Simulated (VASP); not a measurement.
Here is the system:

```xyz
2
Lattice="0.0000 3.1200 3.1200 3.1200 0.0000 3.1200 3.1200 3.1200 0.0000" Properties=species:S:1:pos:R:3 pbc="T T T"
Sr     0.0000     0.0000     0.0000
Se     3.1200     3.1200     3.1200
```

The numbers are results of PBE GGA, VASP's PBE PAW potentials (set 64) (plane waves; VASP), not measurements. Numerical set-up: 400 eV cut-off, 6×6×6 Γ-centred mesh, Gaussian smearing of 0.050 eV, potentials Sr_sv Se.

Question: What does the run give for the energy per atom (σ→0), pressure, band gap (on the k-mesh) with the smallest direct gap where there is one?

Answer: 
```yaml
band gap (on the k-mesh): 2.17 eV
smallest direct gap (on the k-mesh): 2.75 eV
energy per atom (σ→0): -4.631 eV/atom
pressure: 1.28 GPa
```

Total energies compare only between runs with the same potentials, cut-off and functional.

The compound is SrSe in the rock salt structure. The cell was not relaxed at this level.
